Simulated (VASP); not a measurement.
The cell holds one Tc (hcp) (1 0 -1 0) slab, with vacuum along c, ions free to move until forces fall under 0.03 eV/Å, no reconstruction beyond this cell, dipole correction on.

Here is the system:

```yaml
crystal:
  lattice:
    - [4.40140, 0.00000, 0.00000]
    - [0.00000, 2.74739, 0.00000]
    - [0.00000, 0.00000, 24.55767]
  atoms:
    - { symbol: Tc, position: [0.25000, 0.50000, 0.37181] }
    - { symbol: Tc, position: [0.75000, 0.00000, 0.34319] }
    - { symbol: Tc, position: [0.25000, 0.00000, 0.46632] }
    - { symbol: Tc, position: [0.75000, 0.50000, 0.43506] }
    - { symbol: Tc, position: [0.25000, 0.50000, 0.56494] }
    - { symbol: Tc, position: [0.75000, 0.00000, 0.53368] }
    - { symbol: Tc, position: [0.25000, 0.00000, 0.65681] }
    - { symbol: Tc, position: [0.75000, 0.50000, 0.62819] }
```

Method: PBE GGA, VASP's PBE PAW potentials (set 64) (plane waves; VASP). Settings: 400 eV cut-off, 6×10×1 Γ-centred mesh, first-order Methfessel-Paxton smearing of 0.10 eV, potentials Tc_pv.

Slab and bulk use different k-meshes, so the surface energy is good to a few per cent at best.

Problem. Predict its surface energy, work function, band gap (on the k-mesh).

Solution. 
The surface energy comes out as 2.58 J/m^2, the work function is 4.38 eV and the band gap (on the k-mesh) comes out as none (metal, semimetal or under 0.01 eV).

The cell is a thin slab with vacuum, built from Tc (hcp): (100) face.
